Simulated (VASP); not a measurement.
# K2TaNbO6 in VASP: notebook

The runs below take K2TaNbO6 through single point, with PBEsol.

Everything below comes from runs of VASP 6.6.1. Logs are shortened: lines on timing, memory, paths and dates and some standing lists are left out, and cuts for length are marked.

## (1) The cell of the first run

The typed cell holds 40 atoms: a = 7.987 Å, b = 7.987 Å, c = 7.987 Å, α = 90.00°, β = 90.00°, γ = 90.00°.

## (2) Single point, PBEsol

Contents of INCAR:

```
PREC     = Accurate       # precision mode
ENCUT    = 700            # plane-wave cutoff, eV
EDIFF    = 1E-6           # SCF threshold, eV
ISMEAR   = -1             # smearing method
SIGMA    = 0.05           # smearing width, eV
LREAL    = Auto         
LASPH    = T              # aspherical terms in the spheres
NELM     = 120            # most SCF steps
ALGO     = Normal         # electronic algorithm
ISIF     = 2              # what is computed and relaxed
LWAVE    = F              # write WAVECAR
LCHARG   = F              # write CHGCAR
GGA      = PS             # functional
NBANDS   = 182            # bands
ISYM     = -1           
GGA_COMPAT= F
```

Contents of KPOINTS:

```
explicit points
1
Reciprocal
  0.25000000   0.25000000   0.25000000 1
```

Contents of POSCAR:

```
K2TaNbO6
1.0
    7.9867428106      0.0000000000      0.0000000000
    0.0000000000      7.9867428106      0.0000000000
    0.0000000000      0.0000000000      7.9867428106
K Nb Ta O
8 4 4 24
Direct
    0.9976140000      0.9979120000      0.9988530000
    0.9978590000      0.9977390000      0.4981710000
    0.9980200000      0.4979130000      0.9984530000
    0.9980860000      0.4984550000      0.4986820000
    0.4978540000      0.9984520000      0.9989190000
    0.4979830000      0.9982880000      0.4984190000
    0.4973400000      0.4977460000      0.9986970000
    0.4975800000      0.4982870000      0.4988200000
    0.2445490000      0.2415950000      0.2417910000
    0.2439410000      0.2444740000      0.7417780000
    0.2409720000      0.7415910000      0.2453700000
    0.7409520000      0.7444630000      0.2447640000
    0.2478020000      0.7448290000      0.7456780000
    0.7448540000      0.2448190000      0.2486200000
    0.7442380000      0.2477900000      0.7485970000
    0.7477790000      0.7477890000      0.7450610000
    0.2529530000      0.2537770000      0.0046490000
    0.2529410000      0.2537310000      0.5046990000
    0.2528020000      0.7536720000      0.0041000000
    0.2528200000      0.7536940000      0.5040980000
    0.7528610000      0.2526420000      0.0031820000
    0.7528670000      0.2526520000      0.5032080000
    0.7527770000      0.7526080000      0.0036040000
    0.7528150000      0.7525670000      0.5036080000
    0.0032530000      0.2536840000      0.2536430000
    0.0027660000      0.2526140000      0.7536260000
    0.0038120000      0.7537690000      0.2537990000
    0.0023400000      0.7526420000      0.7537010000
    0.5032600000      0.2536840000      0.2536640000
    0.5027740000      0.2525690000      0.7536580000
    0.5038470000      0.7537380000      0.2537880000
    0.5023750000      0.7526520000      0.7537040000
    0.2535060000      0.0043590000      0.2542520000
    0.2522560000      0.0033240000      0.7542230000
    0.2534140000      0.5043460000      0.2543620000
    0.2522570000      0.5033440000      0.7541880000
    0.7533420000      0.0033360000      0.2530880000
    0.7522940000      0.0024140000      0.7531320000
    0.7533570000      0.5033220000      0.2530910000
    0.7522990000      0.5024110000      0.7531290000
```

Potentials or basis: VASP PAW PBE potentials, release 64 (K_sv, Nb_sv, Ta_pv, O).

Launch:

```
$ cat potpaw_PBE.64/K_sv/POTCAR potpaw_PBE.64/Nb_sv/POTCAR potpaw_PBE.64/Ta_pv/POTCAR potpaw_PBE.64/O/POTCAR > POTCAR
$ mpirun -np 1 vasp_std > vasp.out
```

OUTCAR:

```text
PREC = Accurate
   ENCUT = 700
   EDIFF = 1E-6
   ISMEAR = -1
   LREAL = Auto
   LASPH = T
   NELM = 120
   ISIF = 2
   GGA = PS
   ISYM = -1

 ion  position               nearest neighbor table
   1  0.998  0.998  0.999-  23 2.77  28 2.77  38 2.77  37 2.82  27 2.82  34 2.82  19 2.82  21 2.82
                            26 2.82  25 2.88  17 2.89  33 2.89   9 3.38  14 3.46  15 3.47  16 3.48
   2  0.998  0.998  0.498-  27 2.76  37 2.77  24 2.77  20 2.82  33 2.82  22 2.82  38 2.83  25 2.83
                            28 2.83  26 2.88  34 2.88  18 2.89  10 3.40  16 3.44  14 3.46  13 3.46
   3  0.998  0.498  0.998-  26 2.77  21 2.77  40 2.77  36 2.82  17 2.82  39 2.82  25 2.82  28 2.82
                            23 2.82  19 2.88  27 2.89  35 2.89  11 3.38  13 3.46  16 3.47  15 3.48
   4  0.998  0.498  0.499-  25 2.77  39 2.77  22 2.77  24 2.82  18 2.82  35 2.82  40 2.83  27 2.83
                            26 2.83  28 2.88  36 2.88  20 2.88  11 3.41  10 3.43  13 3.43  16 3.44
   5  0.498  0.998  0.999-  19 2.77  34 2.77  32 2.77  30 2.82  31 2.82  33 2.82  38 2.83  17 2.83
                            23 2.83  21 2.88  37 2.88  29 2.88   9 3.41  12 3.43  14 3.43  15 3.44
   6  0.498  0.998  0.498-  33 2.76  31 2.76  20 2.77  29 2.83  18 2.83  24 2.83  37 2.83  32 2.83
                            34 2.83  38 2.87  22 2.88  30 2.88  14 3.43  10 3.43  15 3.44  16 3.44
   7  0.497  0.498  0.999-  17 2.76  36 2.77  30 2.77  29 2.82  35 2.82  32 2.82  19 2.83  40 2.83
                            21 2.83  23 2.88  39 2.88  31 2.89  12 3.40  15 3.44  13 3.46  14 3.46
   8  0.498  0.498  0.499-  35 2.76  18 2.76  29 2.77  20 2.83  31 2.83  30 2.83  36 2.83  22 2.83
                            39 2.83  40 2.87  32 2.88  24 2.88  13 3.43  12 3.43  16 3.44  15 3.44
   9  0.245  0.242  0.242-  17 1.90  33 1.90  25 1.93  29 2.07  35 2.10  18 2.10   1 3.38   5 3.41

  10  0.244  0.244  0.742-  18 1.90  26 1.93  34 1.93  30 2.07  36 2.07  17 2.10   2 3.40   4 3.43
                             6 3.43
  11  0.241  0.742  0.245-  27 1.90  35 1.90  19 1.93  20 2.07  33 2.10  31 2.10   3 3.38   4 3.41

  12  0.741  0.744  0.245-  31 1.90  23 1.93  39 1.93  24 2.07  37 2.07  27 2.10   7 3.40   5 3.43
                             8 3.43
  13  0.248  0.745  0.746-  36 1.93  20 1.93  28 1.96  32 2.04  19 2.07  34 2.07   4 3.43   8 3.43
                             3 3.46   7 3.46   2 3.46   6 3.46   1 3.49   5 3.49
  14  0.745  0.245  0.249-  37 1.93  29 1.93  21 1.96  22 2.04  25 2.07  39 2.07   5 3.43   6 3.43
                             1 3.46   2 3.46   7 3.46   8 3.46   3 3.49   4 3.49
  15  0.744  0.248  0.749-  30 1.93  38 1.96  22 1.96  21 2.03  40 2.03  26 2.07   6 3.44   5 3.44
                             8 3.44   7 3.44   1 3.47   3 3.48   2 3.48   4 3.48
  16  0.748  0.748  0.745-  24 1.93  40 1.96  32 1.96  28 2.03  38 2.03  23 2.07   8 3.44   4 3.44
                             2 3.44   6 3.44   3 3.47   1 3.48   7 3.48   5 3.48
  17  0.253  0.254  0.005-   9 1.90  10 2.10   7 2.76   3 2.82   5 2.83   1 2.89
  18  0.253  0.254  0.505-  10 1.90   9 2.10   8 2.76   4 2.82   6 2.83   2 2.89
  19  0.253  0.754  0.004-  11 1.93  13 2.07   5 2.77   1 2.82   7 2.83   3 2.88
  20  0.253  0.754  0.504-  13 1.93  11 2.07   6 2.77   2 2.82   8 2.83   4 2.88
  21  0.753  0.253  0.003-  14 1.96  15 2.03   3 2.77   1 2.82   7 2.83   5 2.88
  22  0.753  0.253  0.503-  15 1.96  14 2.04   4 2.77   2 2.82   8 2.83   6 2.88
[... 16 lines left out ...]
  39  0.753  0.503  0.253-  12 1.93  14 2.07   4 2.77   3 2.82   8 2.83   7 2.88
  40  0.752  0.502  0.753-  16 1.96  15 2.03   3 2.77   4 2.83   7 2.83   8 2.87

IMPORTANT INFORMATION: All symmetrisations will be switched off!
NOSYMM: (Re-)initialisation of all symmetry stuff for point group C_1.

----------------------------------------------------------------------------------------

                                     Primitive cell

  volume of cell :     509.4588

  direct lattice vectors                    reciprocal lattice vectors
     7.986742811  0.000000000  0.000000000     0.125207487  0.000000000  0.000000000
     0.000000000  7.986742811  0.000000000     0.000000000  0.125207487  0.000000000
     0.000000000  0.000000000  7.986742811     0.000000000  0.000000000  0.125207487

  length of vectors
     7.986742811  7.986742811  7.986742811     0.125207487  0.125207487  0.125207487

  position of ions in fractional coordinates (direct lattice)
     0.997614000  0.997912000  0.998853000
     0.997859000  0.997739000  0.498171000
     0.998020000  0.497913000  0.998453000
     0.998086000  0.498455000  0.498682000
     0.497854000  0.998452000  0.998919000
     0.497983000  0.998288000  0.498419000
[... 32 lines left out ...]
     0.753357000  0.503322000  0.253091000
     0.752299000  0.502411000  0.753129000

  ion indices of the primitive-cell ions
   primitive index   ion index
                 1           1
                 2           2
                 3           3
                 4           4
                 5           5
                 6           6
[... 32 lines left out ...]
                39          39
                40          40

----------------------------------------------------------------------------------------

 KPOINTS: explicit points

Read explicit list of k-points.

 Found      1 k-points:

 Following reciprocal coordinates:
            Coordinates               Weight
  0.250000  0.250000  0.250000      1.000000
   k-points           NKPTS =      1   k-points in BZ     NKDIM =      1   number of bands    NBANDS=    182
   number of dos      NEDOS =    301   number of ions     NIONS =     40
   total plane-waves  NPLWV = 343000
   dimension x,y,z NGX =    70 NGY =   70 NGZ =   70
   dimension x,y,z NGXF=   140 NGYF=  140 NGZF=  140
   ions per type =               8   4   4  24
   NGX,Y,Z   is equivalent  to a cutoff of  14.57, 14.57, 14.57 a.u.
   NGXF,Y,Z  is equivalent  to a cutoff of  29.14, 29.14, 29.14 a.u.
 SYSTEM =  unknown system
   PREC   = accura    normal or accurate (medium, high low for compatibility)
   ISTART =      0    job   : 0-new  1-cont  2-samecut
   ICHARG =      2    charge: 1-file 2-atom 10-const
   ISPIN  =      1    spin polarized calculation?
   LNONCOLLINEAR =      F non collinear calculations
   LSORBIT =      F    spin-orbit coupling
   LASPH  =      T    aspherical Exc in radial PAW
   ENCUT  =  700.0 eV  51.45 Ry    7.17 a.u.  17.23 17.23 17.23*2*pi/ulx,y,z
   NELM   =    120;   NELMIN=  2; NELMDL= -5     # of ELM steps
   EDIFF  = 0.1E-05   stopping-criterion for ELM
   LREAL  =      T    real-space projection
   EDIFFG = 0.1E-04   stopping-criterion for IOM
   NSW    =      0    number of steps for IOM
   IBRION =     -1    ionic relax: 0-MD 1-quasi-New 2-CG
   NFREE  =      0    steps in history (QN), initial steepest desc. (CG)
   ISIF   =      2    stress and relaxation
   ISYM   =     -1    0-nonsym 1-usesym 2-fastsym
   POTIM  = 0.5000    time-step for ionic-motion
   TEBEG  =    0.0;   TEEND  =   0.0 temperature during run
   PSTRESS=    0.0 pullay stress
   NELECT =     312.0000    total number of electrons
   NUPDOWN=      -1.0000    fix difference up-down
   EMIN   =  10.00;   EMAX   =-10.00  energy-range for DOS
   EFERMI =   0.00;   METHOD = LEGACY
   ISMEAR =    -1;   SIGMA  =   0.05  broadening in eV -4-tet -1-fermi 0-gaus
   EFERMI_NEDOS =   21; number of points for ismear=-14 and -15
   IALGO  =     38    algorithm
   IMIX   =      4    mixing-type and parameters
     AMIX     =   0.40;   BMIX     =  1.00
     AMIX_MAG =   1.60;   BMIX_MAG =  1.00
  volume/ion in A,a.u.               =      12.74        85.95
  Fermi-wavevector in a.u.,A,eV,Ry     =   1.390241  2.627174 26.296921  1.932769
  Thomas-Fermi vector in A             =   2.514195
   LORBIT       =      0    0 simple, 1 ext, 2 COOP (PROOUT), +10 PAW based schemes
   GGA     = PS    functional components
   LHFCALC =     F    Hartree Fock is set to
   AEXX    =    0.0000 exact exchange contribution
   IVDW    =     0    specifies the selected vdW correction
   LEPSILON=     F    determine dielectric tensor
   LRPA    =     F    only Hartree local field effects (RPA)
 non-spin polarized calculation
  energy-cutoff  :      700.00
  volume of cell :      509.46
 maximum number of plane-waves:     21428
 NGX is ok and might be reduce to    70
   NGX = 35   NGY = 35   NGZ = 35

 number of electron     312.0000061 magnetization

 Free energy of the ion-electron system (eV)
  ---------------------------------------------------
  ext. energy  EPLUGINS =         0.00000000
  ---------------------------------------------------
  free energy    TOTEN  =      -334.87773602 eV

  energy without entropy =     -334.87773602  energy(sigma->0) =     -334.87773602

 E-fermi :   3.4686     XC(G=0): -11.1007

 val. band max:        2.2333241400   @ k =   0.2500   0.2500   0.2500
 cond. band min:       5.1962521570   @ k =   0.2500   0.2500   0.2500
 fundamental gap:      2.9629280170
 Fermi energy:         3.4686109509

 k-point     1 :       0.2500    0.2500    0.2500
  band No.  band energies     occupation
      1     -52.2249      2.00000
      2     -52.2248      2.00000
      3     -52.1999      2.00000
      4     -52.1982      2.00000
      5     -31.6487      2.00000
      6     -31.6394      2.00000
[... 160 lines left out ...]
    167       6.8067      0.00000
    168       6.8237      0.00000
 [bands above 168 left out]

------------------------ aborting loop because EDIFF is reached ----------------------------------------

  FORCE on cell =-STRESS in cart. coord.  units (eV):
  Direction    XX          YY          ZZ          XY          YZ          ZX
  --------------------------------------------------------------------------------------
  -------------------------------------------------------------------------------------
  Total        0.6954700      0.6719263      0.7079818     -1.1174392     -1.1262042     -1.1532039
  in kB        2.1871566      2.1131149      2.2265047     -3.5141911     -3.5417560     -3.6266661
  external PRESSURE =       2.1755921 kB  Pullay stress =       0.0000000 kB

 VOLUME and BASIS-vectors are now :
 -----------------------------------------------------------------------------
  energy-cutoff  :      700.00
  volume of cell :      509.46
      direct lattice vectors                 reciprocal lattice vectors
     7.986742811  0.000000000  0.000000000     0.125207487  0.000000000  0.000000000
     0.000000000  7.986742811  0.000000000     0.000000000  0.125207487  0.000000000
     0.000000000  0.000000000  7.986742811     0.000000000  0.000000000  0.125207487

 POSITION                                       TOTAL-FORCE (eV/Angst)
 -----------------------------------------------------------------------------------
      7.96769      7.97007      7.97758         0.004657      0.002910      0.002186
      7.96964      7.96868      3.97876         0.003642      0.002560      0.002184
      7.97093      3.97670      7.97439         0.004234      0.003793      0.003316
      7.97146      3.98103      3.98284         0.006760      0.003746      0.001610
      3.97623      7.97438      7.97811         0.003798      0.003709      0.004286
      3.97726      7.97307      3.98074         0.004183      0.002866      0.003542
[... 32 lines left out ...]
      6.01687      4.01990      2.02137        -0.005126      0.053083     -0.002889
      6.00842      4.01263      6.01505        -0.002857     -0.027823      0.000169
 -----------------------------------------------------------------------------------
    total drift:                               -0.016796     -0.021780     -0.025099

  FREE ENERGIE OF THE ION-ELECTRON SYSTEM (eV)
  ---------------------------------------------------
  free  energy   TOTEN  =      -334.8777360192 eV

  energy  without entropy=     -334.8777360191  energy(sigma->0) =     -334.87773602
```

It took 3 min on 1 thread of Intel Xeon 6975P-C (Granite Rapids), shared host; peak memory 0.75 GiB.

Results:

```yaml
Free_energy: -334.8777 eV
Pressure: 0.2 GPa
Largest_force: 0.118 eV/Å
Band_gap_on_the_k_mesh: 2.96 eV
```

Forces in eV/Å, atoms in the order of the input:
```
K    0.005  0.003  0.002
K    0.004  0.003  0.002
K    0.004  0.004  0.003
K    0.007  0.004  0.002
K    0.004  0.004  0.004
K    0.004  0.003  0.004
K    0.002  0.002  0.003
K    0.004  0.003  0.001
Nb   0.011  0.013  0.009
Nb   0.006  0.010  0.010
Nb   0.009  0.014  0.012
Nb   0.009  0.010  0.007
Ta   0.030  0.066  0.058
Ta   0.060  0.065  0.030
Ta   0.062  0.031  0.025
Ta   0.023  0.031  0.064
O   -0.008 -0.007  0.001
O   -0.009 -0.005 -0.007
O   -0.002 -0.003  0.057
O   -0.002 -0.001 -0.110
O   -0.002 -0.002 -0.027
O   -0.002 -0.001 -0.029
O   -0.004 -0.007  0.053
O   -0.004 -0.006 -0.117
O    0.057 -0.005 -0.003
O    0.054 -0.007 -0.004
O    0.000 -0.009 -0.008
O   -0.024 -0.005 -0.001
O   -0.111 -0.003 -0.002
O   -0.116 -0.007 -0.003
O   -0.006 -0.006 -0.009
O   -0.026 -0.004 -0.001
O   -0.005 -0.001 -0.006
O   -0.006  0.052 -0.005
O   -0.007  0.001 -0.005
O   -0.006 -0.118 -0.003
O   -0.004 -0.117 -0.003
O   -0.002 -0.029  0.000
O   -0.005  0.053 -0.003
O   -0.003 -0.028  0.000
```

Stress tensor (GPa, compression positive):
```
 0.22 -0.35 -0.36
-0.35  0.21 -0.35
-0.36 -0.35  0.22
```

Levels at points of the mesh, in eV from the valence-band top:
```tsv
k point	band 153	band 154	band 155	band 156	band 157	band 158	band 159	band 160
(0.25, 0.25, 0.25)	-0.08	-0.08	-0.07	0.00	2.96	2.98	3.01	3.08
```

Caveat: the PAW data sets were made with another functional, which shifts forces and pressure a little; spin-orbit coupling is left out, which moves the levels of the heavy elements; a shifted mesh leaves out Γ, where band edges can lie. A k mesh can miss the band edges.

[end of part 1 of 2]
